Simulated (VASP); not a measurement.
# NbAl2N3 (P-3m1) in VASP: further runs, part 2 of 2

VASP 6.6.1.

## (4) Relaxation of cell and atoms, PBE

This run uses another cell than the first one, of 10.56 Å³/atom, 0.946 times its volume.

INCAR

```
SYSTEM = NbAl2N3
PREC     = Normal         ! precision mode
ENCUT    = 520            ! plane-wave cutoff, eV
EDIFF    = 1E-4           ! SCF threshold, eV
ISMEAR   = 0              ! smearing method
SIGMA    = 0.15           ! smearing width, eV
LREAL    = .FALSE.        ! projectors in reciprocal space
LASPH    = .TRUE.         ! aspherical terms in the spheres
NELM     = 60             ! most SCF steps
ALGO     = Fast           ! electronic algorithm
ISIF     = 3              ! what is computed and relaxed
LWAVE    = .FALSE.        ! write WAVECAR
LCHARG   = .FALSE.        ! write CHGCAR
GGA      = PE             ! functional
IBRION   = 2              ! ionic algorithm
NSW      = 24             ! ionic steps
EDIFFG   = -0.08          ! ionic threshold
```

KPOINTS

```
Automatic mesh
0
G
  3 5 3
  0 0 0
```

POSCAR

```
NbAl2N3
1.0
    4.2167072200      0.0000000000      0.0000000000
    0.0000000000      2.9949856300      0.0000000000
   -0.2121324200      0.0000000000      5.0173430500
Al Nb N
2 1 3
Direct
    0.4918830100      0.5000000000      0.5072479800
    0.0106330000      0.0000000000      0.9923970100
    0.6958349900      0.5000000000      0.1349670000
    0.3042250000      0.5000000000      0.8666930200
    0.2089150000      0.0000000000      0.3682630100
    0.7885080000      0.0000000000      0.6304310000
```

Potentials or basis: VASP PAW PBE potentials, release 64 (Al, Nb_sv, N).

On the command line:

```
cat potpaw_PBE.64/Al/POTCAR potpaw_PBE.64/Nb_sv/POTCAR potpaw_PBE.64/N/POTCAR > POTCAR
mpirun -np 1 vasp_std > vasp.out
```

OUTCAR:

```text
SYSTEM = NbAl2N3
   PREC = Normal
   ENCUT = 520
   EDIFF = 1E-4
   ISMEAR = 0
   LREAL = .FALSE.
   LASPH = .TRUE.
   NELM = 60
   ISIF = 3
   GGA = PE
   IBRION = 2
   NSW = 24
   EDIFFG = -0.08

 ion  position               nearest neighbor table
   1  0.492  0.500  0.507-   4 2.00   5 2.02   5 2.02   6 2.03   6 2.03   3 2.09
   2  0.011  0.000  0.992-   6 2.01   5 2.03   4 2.06   4 2.06   3 2.14   3 2.14
   3  0.696  0.500  0.135-   4 2.09   1 2.09   2 2.14   2 2.14
   4  0.304  0.500  0.867-   1 2.00   2 2.06   2 2.06   3 2.09
   5  0.209  0.000  0.368-   1 2.02   1 2.02   2 2.03
   6  0.789  0.000  0.630-   2 2.01   1 2.03   1 2.03

  LATTYP: Found a simple monoclinic cell.
 ALAT       =     4.2167072200
 B/A-ratio  =     0.7102664410
 C/A-ratio  =     1.1909353074
 COS(beta)  =    -0.0422420930

  Lattice vectors:

 A1 = (   4.2167072200,   0.0000000000,   0.0000000000)
 A2 = (   0.0000000000,   2.9949856300,   0.0000000000)
 A3 = (  -0.2121324200,   0.0000000000,   5.0173430500)

Analysis of symmetry for initial positions (statically):
=====================================================================
 Subroutine PRICEL returns:
 Original cell was already a primitive cell.

 Routine SETGRP: Setting up the symmetry group for a
 simple monoclinic supercell.

 Subroutine GETGRP returns: Found  2 space group operations
 (whereof  2 operations were pure point group operations)
 out of a pool of  4 trial point group operations.

The static configuration has the point symmetry C_1h.

[... 273 lines left out ...]
  FREE ENERGIE OF THE ION-ELECTRON SYSTEM (eV)
  ---------------------------------------------------
  free  energy   TOTEN  =       -42.3479810697 eV

  energy  without entropy=      -42.3167738669  energy(sigma->0) =      -42.33237747

 E-fermi :   9.9908     XC(G=0): -11.6584

 val. band max:        9.9253783928   @ k =   0.3333   0.4000   0.0000
 cond. band min:      10.1081652701   @ k =   0.3333   0.4000   0.0000
 fundamental gap:      0.1827868773
 Fermi energy:         9.9907770481

 k-point     1 :       0.0000    0.0000    0.0000
  band No.  band energies     occupation
      1     -45.9041      2.00000
      2     -22.2923      2.00000
      3     -21.9884      2.00000
      4     -21.5552      2.00000
      5      -7.5110      2.00000
      6      -5.2812      2.00000
[... 349 lines left out ...]
     20      12.0675      0.00000
     21      12.8357      0.00000

[... ionic steps 4 to 18 ...]

--------------------------------------- Ionic step       19  -------------------------------------------

 number of electron      33.9999978 magnetization

------------------------ aborting loop because EDIFF is reached ----------------------------------------
[... 75 lines left out ...]
--------------------------------------- Ionic step       21  -------------------------------------------

 number of electron      33.9999983 magnetization

 Free energy of the ion-electron system (eV)
  ---------------------------------------------------
  ext. energy  EPLUGINS =         0.00000000
  ---------------------------------------------------
  free energy    TOTEN  =       -47.62064571 eV

  energy without entropy =      -47.60346265  energy(sigma->0) =      -47.61205418

 E-fermi :  10.4087     XC(G=0): -11.7240

 val. band max:       10.3419899978   @ k =   0.0000   0.4000   0.3333
 cond. band min:      10.5066705507   @ k =   0.0000   0.0000   0.3333
 fundamental gap:      0.1646805529
 Fermi energy:        10.4087365293

 k-point     1 :       0.0000    0.0000    0.0000
  band No.  band energies     occupation
      1     -45.4762      2.00000
      2     -21.8987      2.00000
      3     -21.6159      2.00000
      4     -21.0811      2.00000
      5      -7.4206      2.00000
      6      -5.2477      2.00000
[... 382 lines left out ...]
  FREE ENERGIE OF THE ION-ELECTRON SYSTEM (eV)
  ---------------------------------------------------
  free  energy   TOTEN  =       -47.6206457126 eV

  energy  without entropy=      -47.6034626530  energy(sigma->0) =      -47.61205418

 reached required accuracy - stopping structural energy minimisation
```

OSZICAR:

```text
N       E                     dE             d eps       ncg     rms          rms(c)
DAV:   1     0.274314848306E+03    0.27431E+03   -0.17704E+04   630   0.154E+03
DAV:   2    -0.168011491035E+02   -0.29112E+03   -0.28356E+03   868   0.483E+02
DAV:   3    -0.391235666798E+02   -0.22322E+02   -0.21485E+02  1066   0.106E+02
DAV:   4    -0.402190984514E+02   -0.10955E+01   -0.10811E+01   880   0.232E+01
[... 278 lines left out ...]
DAV:   1    -0.476212443918E+02   -0.30511E-02   -0.50305E-01   710   0.653E+00    0.316E-01
RMM:   2    -0.476205763360E+02    0.66806E-03   -0.17576E-02   713   0.129E+00    0.145E-01
RMM:   3    -0.476205582614E+02    0.18075E-04   -0.53086E-03   873   0.667E-01    0.522E-02
RMM:   4    -0.476206317749E+02   -0.73513E-04   -0.11687E-03   702   0.288E-01    0.364E-02
RMM:   5    -0.476206457126E+02   -0.13938E-04   -0.46593E-04   515   0.192E-01
  21 F= -.47620646E+02 E0= -.47612054E+02  d E =-.237896E-02
```

Run time: 2.6 min. Hardware: 1 thread of Intel Xeon 6975P-C (Granite Rapids), shared host; peak memory 0.14 GiB.

What came out:

```yaml
Free_energy: -47.6206 eV
Relaxed_volume: 10.67 Å³/atom
Relaxed_cell: a = 4.887 Å, b = 2.928 Å, c = 4.941 Å, α = 90.00°, β = 115.19°, γ = 90.00°
Space_group_after_relaxing_to_0.05_Å: Pm (No. 6)
Energy_gained_by_relaxing: 2005.8 meV/atom
Ionic_steps: 21
Pressure_after_relaxing: -0.2 GPa
Largest_force_after_relaxing: 0.075 eV/Å
Band_gap_on_the_k_mesh: 0.16 eV, indirect (least direct gap 0.26 eV)
```

Forces on the atoms (eV/Å):
```
Al  -0.002  0.000  0.015
Al  -0.019  0.000 -0.005
Nb   0.038  0.000 -0.046
N    0.042  0.000  0.024
N    0.012  0.000  0.034
N   -0.072  0.000 -0.022
```

The path:
```tsv
step	energy change (eV)	largest force (eV/Å)	pressure (GPa)	volume (Å³)
1	0.0000	13.7970	25.54	63.36
2	-2.5405	22.9543	8.77	78.56
3	-6.7623	4.4121	-4.11	71.69
4	-6.7745	3.9165	-3.79	71.40
5	-8.2437	2.3365	-7.21	69.96
6	-8.8179	5.7855	-1.85	67.57
7	-9.4712	4.5051	-1.16	66.57
8	-9.7373	3.9427	1.44	65.34
9	-10.2468	3.7017	-1.38	65.54
10	-11.1496	2.9776	-6.08	66.07
11	-10.2262	4.1295	-0.48	66.81
12	-11.2706	2.9213	-6.09	66.28
13	-11.7289	1.6246	-2.97	64.91
14	-11.8081	1.2699	0.57	64.13
15	-11.9433	0.8616	-0.26	64.25
16	-12.0098	0.3493	-0.98	64.39
17	-12.0230	0.1891	0.14	64.06
18	-12.0257	0.2553	1.00	63.82
19	-12.0316	0.1478	0.10	64.06
20	-12.0325	0.1277	-0.64	64.19
21	-12.0349	0.0747	-0.20	63.99
```

Final structure:
```xyz
6
Lattice="4.8188 0.0000 -0.8149 0.0000 2.9282 0.0000 -1.3278 0.0000 4.7596" Properties=species:S:1:pos:R:3 pbc="T T T"
Al    1.2895    1.4641    2.2494
Al   -0.6386    0.0000    4.2494
Nb    3.3500    1.4641    0.6456
N     0.5214    1.4641    3.9869
N     0.1374    0.0000    1.3157
N     2.7398    0.0000    2.1743
```

Caveat: the k mesh is coarse (spacing up to 0.50 Å⁻¹), so the values aren't converged; an odd mesh through Γ misses points on the zone boundary, where band edges often lie; the relaxation stopped at a loose force limit of 0.08 eV/Å, so its end isn't a converged minimum.

## (5) Relaxation of cell and atoms, PBE

This run uses another cell than the first one, of 13.53 Å³/atom, 1.213 times its volume.

INCAR is that of step 4.

KPOINTS

```
Automatic mesh
0
G
  3 3 4
  0 0 0
```

POSCAR

```
NbAl2N3
1.0
    3.2159143800     -3.0476773300      0.0000000000
    3.2159143800      3.0476773300      0.0000000000
   -1.1512357100      0.0000000000      4.1425400300
Al Nb N
2 1 3
Direct
    0.0000000000      0.5000000000      0.5000000000
    0.5000000000      0.0000000000      0.5000000000
    0.0000000000      0.0000000000      0.0000000000
    0.0000000000      0.5000000000      0.0000000000
    0.5000000000      0.0000000000      0.0000000000
    0.5000000000      0.5000000000      0.0000000000
```

Potentials or basis: VASP PAW PBE potentials, release 64 (Al, Nb_sv, N).

On the command line:

```
cat potpaw_PBE.64/Al/POTCAR potpaw_PBE.64/Nb_sv/POTCAR potpaw_PBE.64/N/POTCAR > POTCAR
mpirun -np 1 vasp_std > vasp.out
```

OUTCAR:

```text
SYSTEM = NbAl2N3
   PREC = Normal
   ENCUT = 520
   EDIFF = 1E-4
   ISMEAR = 0
   LREAL = .FALSE.
   LASPH = .TRUE.
   NELM = 60
   ISIF = 3
   GGA = PE
   IBRION = 2
   NSW = 24
   EDIFFG = -0.08

 ion  position               nearest neighbor table
   1  0.000  0.500  0.500-   4 2.15   4 2.15   3 2.77   3 2.77   2 3.05   2 3.05   2 3.22   2 3.22

   2  0.500  0.000  0.500-   5 2.15   5 2.15   3 2.77   3 2.77   1 3.05   1 3.05   1 3.22   1 3.22

   3  0.000  0.000  0.000-   4 2.22   5 2.22   4 2.22   5 2.22   1 2.77   1 2.77   2 2.77   2 2.77

   4  0.000  0.500  0.000-   1 2.15   1 2.15   3 2.22   3 2.22
   5  0.500  0.000  0.000-   2 2.15   2 2.15   3 2.22   3 2.22
   6  0.500  0.500  0.000-

  LATTYP: Found a base centered monoclinic cell.
 ALAT       =     6.4318287600
 B/A-ratio  =     0.9476860917
 C/A-ratio  =     0.6684774851
 COS(beta)  =    -0.2677583325

  Lattice vectors:

 A1 = (   3.2159143800,  -3.0476773300,   0.0000000000)
 A2 = (   3.2159143800,   3.0476773300,   0.0000000000)
 A3 = (  -1.1512357100,   0.0000000000,   4.1425400300)

Analysis of symmetry for initial positions (statically):
=====================================================================
 Subroutine PRICEL returns:
 Original cell was already a primitive cell.

 Routine SETGRP: Setting up the symmetry group for a
 base centered monoclinic supercell.

 Subroutine GETGRP returns: Found  4 space group operations
 (whereof  4 operations were pure point group operations)
 out of a pool of  4 trial point group operations.

The static configuration has the point symmetry C_2h.

Analysis of symmetry for dynamics (positions and initial velocities):
=====================================================================
 Subroutine PRICEL returns:
 Original cell was already a primitive cell.

 Routine SETGRP: Setting up the symmetry group for a
 base centered monoclinic supercell.

[... 123 lines left out ...]
  Fermi-wavevector in a.u.,A,eV,Ry     =   1.224741  2.314426 20.408625  1.499992
  Thomas-Fermi vector in A             =   2.359805
   LORBIT       =      0    0 simple, 1 ext, 2 COOP (PROOUT), +10 PAW based schemes
   GGA     = PE    functional components
   LHFCALC =     F    Hartree Fock is set to
   AEXX    =    0.0000 exact exchange contribution
   IVDW    =     0    specifies the selected vdW correction
   LEPSILON=     F    determine dielectric tensor
   LRPA    =     F    only Hartree local field effects (RPA)
 conjugate gradient relaxation of ions
 non-spin polarized calculation
 RMM-DIIS sequential band-by-band and
 Gauss-broadening in eV      SIGMA  =   0.15
  energy-cutoff  :      520.00
  volume of cell :       81.20
 maximum number of plane-waves:      2198
   NGX = 17   NGY = 17   NGZ = 15

--------------------------------------- Ionic step        1  -------------------------------------------

 number of electron      34.0000022 magnetization

 Free energy of the ion-electron system (eV)
  ---------------------------------------------------
  ext. energy  EPLUGINS =         0.00000000
  ---------------------------------------------------
  free energy    TOTEN  =       -38.31697279 eV

  energy without entropy =      -38.27391842  energy(sigma->0) =      -38.29544561

------------------------ aborting loop because EDIFF is reached ----------------------------------------

  FORCE on cell =-STRESS in cart. coord.  units (eV):
  Direction    XX          YY          ZZ          XY          YZ          ZX
  --------------------------------------------------------------------------------------
  -------------------------------------------------------------------------------------
  Total       -9.1451055     -8.5003829     -5.2614578      0.0000000      0.0000000      1.9716848
  in kB     -180.4384688   -167.7177007   -103.8117467      0.0000000      0.0000000     38.9025347
  external PRESSURE =    -150.6559720 kB  Pullay stress =       0.0000000 kB
[... 101 lines left out ...]
  FREE ENERGIE OF THE ION-ELECTRON SYSTEM (eV)
  ---------------------------------------------------
  free  energy   TOTEN  =       -38.8587679905 eV

  energy  without entropy=      -38.8213185712  energy(sigma->0) =      -38.84004328

[... ionic steps 4 to 20 ...]

--------------------------------------- Ionic step       21  -------------------------------------------

 number of electron      34.0000002 magnetization

------------------------ aborting loop because EDIFF is reached ----------------------------------------
[... 75 lines left out ...]
--------------------------------------- Ionic step       23  -------------------------------------------

 number of electron      34.0000001 magnetization

 Free energy of the ion-electron system (eV)
  ---------------------------------------------------
  ext. energy  EPLUGINS =         0.00000000
  ---------------------------------------------------
  free energy    TOTEN  =       -39.19996487 eV

  energy without entropy =      -39.16092100  energy(sigma->0) =      -39.18044294

 E-fermi :   8.5258     XC(G=0): -11.3787

 val. band max:        8.5141803044   @ k =  -0.3333  -0.3333   0.2500
 cond. band min:       8.5394244747   @ k =  -0.3333  -0.3333   0.2500
 fundamental gap:      0.0252441703
 Fermi energy:         8.5258099052

 k-point     1 :       0.0000    0.0000    0.0000
  band No.  band energies     occupation
      1     -47.1145      2.00000
      2     -23.3107      2.00000
      3     -23.3089      2.00000
      4     -23.0312      2.00000
      5      -8.9439      2.00000
      6      -7.2234      2.00000
[... 358 lines left out ...]
  FREE ENERGIE OF THE ION-ELECTRON SYSTEM (eV)
  ---------------------------------------------------
  free  energy   TOTEN  =       -39.1999648734 eV

  energy  without entropy=      -39.1609210020  energy(sigma->0) =      -39.18044294

 reached required accuracy - stopping structural energy minimisation
```

OSZICAR:

```text
N       E                     dE             d eps       ncg     rms          rms(c)
DAV:   1     0.242189660721E+03    0.24219E+03   -0.16989E+04   588   0.152E+03
DAV:   2    -0.221150467013E+02   -0.26430E+03   -0.25670E+03   839   0.439E+02
DAV:   3    -0.419007025258E+02   -0.19786E+02   -0.19262E+02   875   0.101E+02
[... 250 lines left out ...]
RMM:   7    -0.391994902939E+02   -0.32138E-03   -0.34040E-03   534   0.214E-01    0.218E-02
RMM:   8    -0.391997050490E+02   -0.21476E-03   -0.22933E-03   498   0.159E-01    0.851E-03
RMM:   9    -0.391998165652E+02   -0.11152E-03   -0.12116E-03   451   0.120E-01    0.609E-03
RMM:  10    -0.391999282882E+02   -0.11172E-03   -0.12198E-03   411   0.101E-01    0.478E-03
RMM:  11    -0.391999648734E+02   -0.36585E-04   -0.44225E-04   396   0.873E-02
  23 F= -.39199965E+02 E0= -.39180443E+02  d E =-.478339E-01
```

Run time: 2.9 min. Hardware: 1 thread of Intel Xeon 6975P-C (Granite Rapids), shared host; peak memory 0.16 GiB.

What came out:

* Free energy: -39.2000 eV
* Relaxed volume: 11.92 Å³/atom
* Relaxed cell: a = 4.362 Å, b = 4.362 Å, c = 3.763 Å, α = 91.85°, β = 91.85°, γ = 89.34°
* Space group after relaxing (to 0.05 Å): C2/m (No. 12)
* Energy gained by relaxing: 147.2 meV/atom
* Ionic steps: 23
* Pressure after relaxing: -0.1 GPa
* Band gap on the k mesh: none (metal or under the smearing width)

The path:
```tsv
step	energy change (eV)	largest force (eV/Å)	pressure (GPa)	volume (Å³)
1	0.0000	0.0000	-15.07	81.20
2	-0.3502	0.0000	14.62	67.11
3	-0.5418	0.0000	1.26	71.84
4	-0.6211	0.0000	0.82	71.83
5	-0.6646	0.0000	0.80	71.71
6	-0.6715	0.0000	-1.24	72.46
7	-0.6716	0.0000	-1.13	72.51
8	-0.6791	0.0000	-1.21	72.29
9	-0.7070	0.0000	-0.15	71.61
10	-0.7780	0.0000	3.36	70.12
11	-0.0363	0.0000	21.30	66.67
12	-0.7787	0.0000	3.66	70.04
13	-0.7788	0.0000	4.03	69.92
14	-0.7799	0.0000	4.14	69.90
15	-0.7814	0.0000	4.39	69.85
16	-0.7838	0.0000	4.28	69.90
17	-0.7903	0.0000	3.81	70.06
18	-0.8019	0.0000	3.16	70.37
19	-0.8199	0.0000	1.54	70.99
20	-0.8352	0.0000	-1.61	72.24
21	-0.8418	0.0000	-1.48	72.17
22	-0.8591	0.0000	-1.10	71.96
23	-0.8830	0.0000	-0.15	71.51
```

Final structure:
```xyz
6
Lattice="3.0804 -3.0662 0.3655 3.0804 3.0662 0.3655 -0.6125 0.0000 3.7130" Properties=species:S:1:pos:R:3 pbc="T T T"
Al    4.3143   -1.5331    2.4048
Al    1.2339   -1.5331    2.0393
Nb    0.0000    0.0000    0.0000
N     1.5402    1.5331    0.1828
N     1.5402   -1.5331    0.1828
N     2.4679    0.0000    4.0785
```

Caveat: the k mesh is coarse (spacing up to 0.48 Å⁻¹), so the values aren't converged; the relaxation stopped at a loose force limit of 0.08 eV/Å, so its end isn't a converged minimum.

## (6) Summary

| k mesh | gap on the mesh (eV) | pressure (GPa) | relaxed volume (Å³/atom) | largest force (eV/Å) |
| --- | --- | --- | --- | --- |
| 5 × 5 × 2 | 0.23 | 0.0 | 9.23 | 0.04 |
| 3 × 3 × 5 | none | -0.1 | 10.38 | - |
| 3 × 5 × 3 | 0.16 | -0.2 | 10.67 | 0.07 |
| 3 × 3 × 4 | none | -0.1 | 11.92 | - |

Alike in all rows: task relaxation of cell and atoms; level PBE; potentials or basis VASP PAW PBE potentials, release 64 (Al, Nb_sv, N); no spin polarisation; cell relaxed; cutoff (eV) 520; smearing gaussian 0.15 eV; the mesh is coarse, so values aren't converged.

Caveats: all runs use coarse meshes; the relaxation stopped at a loose force limit of 0.08 eV/Å, so its end isn't a converged minimum; the volume moved by over 15 % at a fixed basis, so the end points are rough (some runs); an odd mesh through Γ misses points on the zone boundary, where band edges often lie (some runs).

Absolute energies hang on the potentials; compare differences alone.
